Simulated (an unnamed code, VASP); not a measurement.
**TiSi: VASP beside the unnamed code**

Aim: how closely do two programs agree when they are given the same cell, functional and k mesh? The cell is generated by rule, not measured, and may not be a known phase. The cell is taken from a series of runs on this material, whose earlier steps may have relaxed, scaled, displaced or heated it; both programs get it as it stands.

Program: the unnamed code. Level of theory: plane waves, with VASP 6.6.1 beside it; PBEsol. Results are calculated unless marked as measured.

The structure was built from a prototype and need not be the compound's stable phase.

## (1) The structure

Symmetry: Cmmm, No. 65, orthorhombic system. Conventional cell: a = 5.841 Å, b = 7.214 Å, c = 2.682 Å, α = 90.00°, β = 90.00°, γ = 90.00°. Nearest to Ti lie 8 Si at 2.66 to 2.76 Å and 2 Ti at 2.68 Å. Si has 3 Si at 2.41 to 2.68 Å and 8 Ti at 2.66 to 2.76 Å nearest. Farther neighbours are not listed.

## (2) VASP: zone-centre phonons, PBEsol

Second derivatives magnify differences that forces hide, and they need a tight electronic threshold.

Lines of VASP's logs that name or quote its potential files are left out.

Input file INCAR:

```
SYSTEM = TiSi
PREC = Accurate
ENCUT = 500
EDIFF = 1E-08
NELM = 120
ISMEAR = 1
SIGMA = 0.15
LREAL = .FALSE.
ALGO = Normal
GGA = PS
NBANDS = 22
LASPH = .TRUE.
LORBIT = 11
LWAVE = .FALSE.
LCHARG = .FALSE.
ISIF = 2
IBRION = 8
GGA_COMPAT = .FALSE.
KPAR = 2
```

Input file POSCAR:

```
TiSi
1.0
   -2.6816964407      0.0000000000      0.0000000000
    0.0000000000     -2.9204917449     -3.6067970935
    0.0000000000     -2.9204917449      3.6067970935
Ti Si
2 2
Direct
    0.0000000000      0.9608681118      0.0391318882
    0.0000000000      0.5391318882      0.4608681118
    0.5000000000      0.0435352260      0.5435352260
    0.5000000000      0.4564647740      0.9564647740
```

Input file KPOINTS:

```
Automatic mesh
0
Gamma
12 8 8
0 0 0
```

PAW data sets: Ti_sv and Si (PBE family, release 64).

Command:

```
$ mpirun -np 2 vasp_std
```

Numbers of over 12 decimals in the logs are rounded to 6 here.

Log:

```text
[banner, memory and clock lines left out]
running    2 mpi-ranks, on    1 nodes
 distrk:  each k-point on    1 cores,    2 groups
 distr:  one band on    1 cores,    1 groups

 POSCAR found type information on POSCAR TiSi
 POSCAR found :  2 types and       4 ions
|                                                                             |
|               ----> ADVICE to this user running VASP <----                  |
|                                                                             |
|     You enforced a specific xc type in the INCAR file but a different       |
|     [... a line on the potential file left out ...]
|     I HOPE YOU KNOW WHAT YOU ARE DOING!                                     |
|                                                                             |

 LDA part: xc-table for (Slater+PW92), standard interpolation
 POSCAR, INCAR and KPOINTS ok, starting setup
 FFT: planning ... GRIDC
 FFT: planning ... GRID_SOFT
 FFT: planning ... GRID
 WAVECAR not read
 entering main loop
       N       E                     dE             d eps       ncg     rms          rms(c)
DAV:   1     0.310249677244E+03    0.31025E+03   -0.14433E+04  6468   0.157E+03
DAV:   2     0.116719108381E+01   -0.30908E+03   -0.29994E+03  6516   0.463E+02
DAV:   3    -0.320352467899E+02   -0.33202E+02   -0.31932E+02 11968   0.123E+02
DAV:   4    -0.338746270721E+02   -0.18394E+01   -0.18142E+01  8498   0.278E+01
DAV:   5    -0.339762255450E+02   -0.10160E+00   -0.10155E+00 10084   0.568E+00    0.171E+01
DAV:   6    -0.309602271145E+02    0.30160E+01   -0.25965E+01  8674   0.427E+01    0.550E+00
DAV:   7    -0.306758529331E+02    0.28437E+00   -0.30611E+00  8580   0.143E+01    0.405E+00
DAV:   8    -0.306548926599E+02    0.20960E-01   -0.25175E-01  8400   0.387E+00    0.620E-01
DAV:   9    -0.306557216476E+02   -0.82899E-03   -0.29591E-02  9508   0.126E+00    0.511E-01
DAV:  10    -0.306569551213E+02   -0.12335E-02   -0.27121E-03  8382   0.471E-01    0.149E-01
DAV:  11    -0.306570937281E+02   -0.13861E-03   -0.63798E-04  8888   0.160E-01    0.625E-02
DAV:  12    -0.306571054867E+02   -0.11759E-04   -0.48426E-05  8866   0.611E-02    0.147E-02
DAV:  13    -0.306571049358E+02    0.55096E-06   -0.74006E-06  9466   0.229E-02    0.721E-03
DAV:  14    -0.306571051146E+02   -0.17886E-06   -0.98223E-07  8488   0.802E-03    0.212E-03
DAV:  15    -0.306571052298E+02   -0.11514E-06   -0.79637E-08  8908   0.276E-03    0.345E-04
DAV:  16    -0.306571052739E+02   -0.44123E-07   -0.55579E-09  5074   0.840E-04    0.222E-04
DAV:  17    -0.306571052662E+02    0.76766E-08   -0.11162E-09  4698   0.367E-04
   1 F= -.30657105E+02 E0= -.30657279E+02  d E =0.520560E-03
 Linear response reoptimize wavefunctions to high precision
DAV:   1    -0.306571052695E+02   -0.32414E-08   -0.34827E-10  4900   0.157E-04
DAV:   2    -0.306571052695E+02   -0.17280E-10   -0.13682E-10  4524   0.990E-05
 Linear response DOF=           6
 Linear response progress:
  Degree of freedom:   1/  6
       N       E                     dE             d eps       ncg     rms          rms(c)
RMM:   1    -0.562023151507E+00   -0.56202E+00    0.27199E+01  9839   0.134E+02
RMM:   2    -0.520569478083E+00    0.41454E-01   -0.37027E-01 17051   0.438E+00    0.241E-01
RMM:   3    -0.519075463891E+00    0.14940E-02   -0.27092E-02 20150   0.113E+00    0.110E-01
RMM:   4    -0.519950598851E+00   -0.87513E-03   -0.11068E-02 21981   0.506E-01    0.274E-02
RMM:   5    -0.520614124469E+00   -0.66353E-03   -0.24191E-03 23235   0.210E-01    0.214E-02
RMM:   6    -0.520869329203E+00   -0.25520E-03   -0.78168E-04 21692   0.103E-01    0.143E-02
RMM:   7    -0.521134872303E+00   -0.26554E-03   -0.20443E-04 23667   0.526E-02    0.932E-03
RMM:   8    -0.521448192971E+00   -0.31332E-03   -0.92035E-05 21778   0.340E-02    0.126E-03
RMM:   9    -0.521490026257E+00   -0.41833E-04   -0.34330E-05 24374   0.188E-02    0.432E-04
RMM:  10    -0.521493646921E+00   -0.36207E-05   -0.17308E-05 24066   0.110E-02    0.327E-04
RMM:  11    -0.521497654539E+00   -0.40076E-05   -0.10114E-05 23978   0.681E-03    0.129E-04
RMM:  12    -0.521499435773E+00   -0.17812E-05   -0.83928E-06 23885   0.434E-03    0.948E-05
RMM:  13    -0.521497055073E+00    0.23807E-05   -0.65481E-06 24608   0.298E-03    0.375E-05
RMM:  14    -0.521497648346E+00   -0.59327E-06   -0.54504E-06 23976   0.217E-03    0.346E-05
RMM:  15    -0.521497291454E+00    0.35689E-06   -0.44908E-06 23692   0.168E-03    0.708E-05
RMM:  16    -0.521497409346E+00   -0.11789E-06   -0.37873E-06 22706   0.135E-03    0.407E-05
RMM:  17    -0.521497227941E+00    0.18140E-06   -0.32887E-06 23872   0.111E-03    0.403E-05
RMM:  18    -0.521497315924E+00   -0.87983E-07   -0.28824E-06 23978   0.936E-04    0.369E-05
RMM:  19    -0.521497333259E+00   -0.17335E-07   -0.25763E-06 23648   0.813E-04    0.493E-05
[...]
RMM:  12    -0.709475218876E+00    0.10265E-05   -0.14673E-05 26566   0.487E-03    0.887E-05
RMM:  13    -0.709476346772E+00   -0.11279E-05   -0.12764E-05 26437   0.347E-03    0.336E-05
RMM:  14    -0.709477011759E+00   -0.66499E-06   -0.10324E-05 26930   0.256E-03    0.379E-05
RMM:  15    -0.709477454668E+00   -0.44291E-06   -0.85044E-06 25944   0.199E-03    0.247E-05
RMM:  16    -0.709477577130E+00   -0.12246E-06   -0.74765E-06 27131   0.159E-03    0.370E-05
[...]
first order change of Fermi-energy  -0.11952E+00
 force on displaced ion       1 direction 3 :   0.000   0.000  -8.422
 Linear response progress:
  Degree of freedom:   4/  6
       N       E                     dE             d eps       ncg     rms          rms(c)
RMM:   1    -0.106511796392E-01   -0.10651E-01   -0.85543E-03 19354   0.663E-01
RMM:   2    -0.102978898227E-01    0.35329E-03   -0.78352E-04 19745   0.142E-01    0.506E-02
RMM:   3    -0.103911803884E-01   -0.93291E-04   -0.25080E-04 22006   0.667E-02    0.295E-02
RMM:   4    -0.105596682308E-01   -0.16849E-03   -0.10288E-04 21442   0.442E-02    0.501E-03
RMM:   5    -0.105406682846E-01    0.19000E-04   -0.28941E-05 22021   0.195E-02    0.231E-03
RMM:   6    -0.105489345510E-01   -0.82663E-05   -0.75491E-06 23149   0.935E-03    0.559E-04
RMM:   7    -0.105451221454E-01    0.38124E-05   -0.29095E-06 23136   0.487E-03    0.305E-04
RMM:   8    -0.105473959389E-01   -0.22738E-05   -0.11734E-06 22833   0.271E-03    0.182E-04
RMM:   9    -0.105464187504E-01    0.97719E-06   -0.42551E-07 23440   0.166E-03    0.154E-04
RMM:  10    -0.105468359463E-01   -0.41720E-06   -0.59009E-07 22953   0.102E-03    0.587E-05
RMM:  11    -0.105468873575E-01   -0.51411E-07   -0.49298E-08 23825   0.607E-04    0.550E-05
RMM:  12    -0.105468713075E-01    0.16050E-07   -0.43023E-07 24526   0.388E-04    0.725E-05
RMM:  13    -0.105470132049E-01   -0.14190E-06   -0.63662E-08 22095   0.272E-04    0.584E-05
RMM:  14    -0.105470831026E-01   -0.69898E-07   -0.18857E-07 22723   0.194E-04    0.528E-05
RMM:  15    -0.105471080791E-01   -0.24977E-07   -0.29852E-08 23571   0.139E-04    0.465E-05
RMM:  16    -0.105471272889E-01   -0.19210E-07   -0.83161E-08 21832   0.110E-04    0.369E-05
RMM:  17    -0.105471122641E-01    0.15025E-07   -0.23181E-08 22899   0.858E-05    0.272E-05
RMM:  18    -0.105470736659E-01    0.38598E-07   -0.43397E-08 21859   0.699E-05    0.147E-05
RMM:  19    -0.105470324938E-01    0.41172E-07   -0.21356E-08 22477   0.596E-05    0.468E-06
RMM:  20    -0.105470043658E-01    0.28128E-07   -0.26912E-08 21635   0.512E-05    0.129E-06
RMM:  21    -0.105469933365E-01    0.11029E-07   -0.10834E-08 21907   0.447E-05    0.396E-06
RMM:  22    -0.105469954571E-01   -0.21206E-08   -0.16846E-08 20974   0.407E-05    0.274E-06
 first order change of Fermi-energy  -0.28316E-03
 force on displaced ion       3 direction 1 :  -3.612   0.009   0.000
 Linear response progress:
  Degree of freedom:   5/  6
       N       E                     dE             d eps       ncg     rms          rms(c)
RMM:   1    -0.296794415289E-01   -0.29679E-01    0.35190E-03 12490   0.144E+00
RMM:   2    -0.257417083642E-01    0.39377E-02   -0.48459E-03 13908   0.356E-01    0.106E-01
RMM:   3    -0.257704352062E-01   -0.28727E-04   -0.16843E-03 13087   0.206E-01    0.564E-02
RMM:   4    -0.259753800765E-01   -0.20494E-03   -0.63906E-04 14188   0.124E-01    0.210E-02
RMM:   5    -0.260327485233E-01   -0.57368E-04   -0.19450E-04 15763   0.581E-02    0.114E-02
RMM:   6    -0.260779669321E-01   -0.45218E-04   -0.44372E-05 15474   0.307E-02    0.399E-03
RMM:   7    -0.260711647280E-01    0.68022E-05   -0.16728E-05 14696   0.188E-02    0.159E-03
RMM:   8    -0.260727645217E-01   -0.15998E-05   -0.66886E-06 16243   0.104E-02    0.821E-04
RMM:   9    -0.260740732318E-01   -0.13087E-05   -0.25584E-06 16615   0.571E-03    0.492E-04
RMM:  10    -0.260751844119E-01   -0.11112E-05   -0.23415E-07 15783   0.362E-03    0.173E-04
RMM:  11    -0.260752231418E-01   -0.38730E-07    0.25726E-07 17031   0.225E-03    0.611E-05
RMM:  12    -0.260752513162E-01   -0.28174E-07   -0.18712E-08 16477   0.141E-03    0.412E-05
RMM:  13    -0.260752168596E-01    0.34457E-07    0.17620E-07 17132   0.922E-04    0.303E-05
RMM:  14    -0.260752948129E-01   -0.77953E-07   -0.67579E-08 16111   0.638E-04    0.153E-05
RMM:  15    -0.260752411762E-01    0.53637E-07    0.22668E-07 16782   0.443E-04    0.978E-06
RMM:  16    -0.260752647663E-01   -0.23590E-07   -0.57861E-08 16146   0.324E-04    0.774E-06
RMM:  17    -0.260752498922E-01    0.14874E-07   -0.18561E-09 16556   0.238E-04    0.233E-06
RMM:  18    -0.260752465683E-01    0.33239E-08   -0.13215E-08 16904   0.181E-04    0.518E-06
 first order change of Fermi-energy  -0.23442E+00
 force on displaced ion       3 direction 2 :   0.000 -10.591  -0.000
 Linear response progress:
  Degree of freedom:   6/  6
       N       E                     dE             d eps       ncg     rms          rms(c)
RMM:   1    -0.291602458089E-01   -0.29160E-01    0.22645E-03 19741   0.156E+00
RMM:   2    -0.249004306224E-01    0.42598E-02   -0.46210E-03 21856   0.373E-01    0.796E-02
RMM:   3    -0.249862593246E-01   -0.85829E-04   -0.13820E-03 22262   0.193E-01    0.409E-02
RMM:   4    -0.251908095564E-01   -0.20455E-03   -0.53313E-04 21597   0.142E-01    0.539E-02
RMM:   5    -0.251971003535E-01   -0.62908E-05   -0.19143E-04 21276   0.877E-02    0.107E-02
RMM:   6    -0.252186167995E-01   -0.21516E-04   -0.12157E-04 26499   0.474E-02    0.486E-03
RMM:   7    -0.252355575086E-01   -0.16941E-04   -0.24040E-05 25295   0.225E-02    0.191E-03
RMM:   8    -0.252358561239E-01   -0.29862E-06   -0.10019E-05 26517   0.128E-02    0.706E-04
RMM:   9    -0.252368812296E-01   -0.10251E-05   -0.39330E-06 26297   0.755E-03    0.511E-04
RMM:  10    -0.252360423085E-01    0.83892E-06   -0.93018E-07 26418   0.466E-03    0.168E-04
RMM:  11    -0.252363838093E-01   -0.34150E-06   -0.32286E-06 27040   0.303E-03    0.110E-04
RMM:  12    -0.252362392022E-01    0.14461E-06   -0.98667E-07 27159   0.195E-03    0.272E-05
RMM:  13    -0.252362294579E-01    0.97443E-08   -0.18407E-06 27297   0.132E-03    0.290E-05
RMM:  14    -0.252361964066E-01    0.33051E-07   -0.66211E-07 27594   0.907E-04    0.238E-05
RMM:  15    -0.252361987270E-01   -0.23204E-08   -0.89263E-07 26575   0.652E-04    0.143E-05
RMM:  16    -0.252361643286E-01    0.34398E-07   -0.37939E-07 26949   0.469E-04    0.228E-05
RMM:  17    -0.252361851469E-01   -0.20818E-07   -0.45389E-07 25869   0.360E-04    0.291E-06
RMM:  18    -0.252361806519E-01    0.44950E-08   -0.19807E-07 28040   0.262E-04    0.380E-06
RMM:  19    -0.252361789608E-01    0.16911E-08   -0.24360E-07 27573   0.200E-04    0.905E-06
RMM:  20    -0.252361796982E-01   -0.73738E-09   -0.10609E-07 26731   0.157E-04    0.694E-06
RMM:  21    -0.252361786183E-01    0.10799E-08   -0.73070E-08 26971   0.125E-04    0.905E-06
 first order change of Fermi-energy   0.14304E-04
 force on displaced ion       3 direction 3 :   0.000   0.007  -7.757
 Linear response finished
```

(Part 1 of 2 ends here.)

[Lines on the potential files, build, host, timing and source positions are cut from VASP's logs without a mark.]

[Logs are printed without paths, hosts, clocks, repeated set-up lines and the standing remarks that a program may print on its own settings, such as how far it seeks lower states.]

[Hosts, paths, dates, database ids (printed as entryN), source tags and the programs' standing remarks are cut or masked in the printed files.]

[VASP runs that did not converge can be left out without a line of their own.]
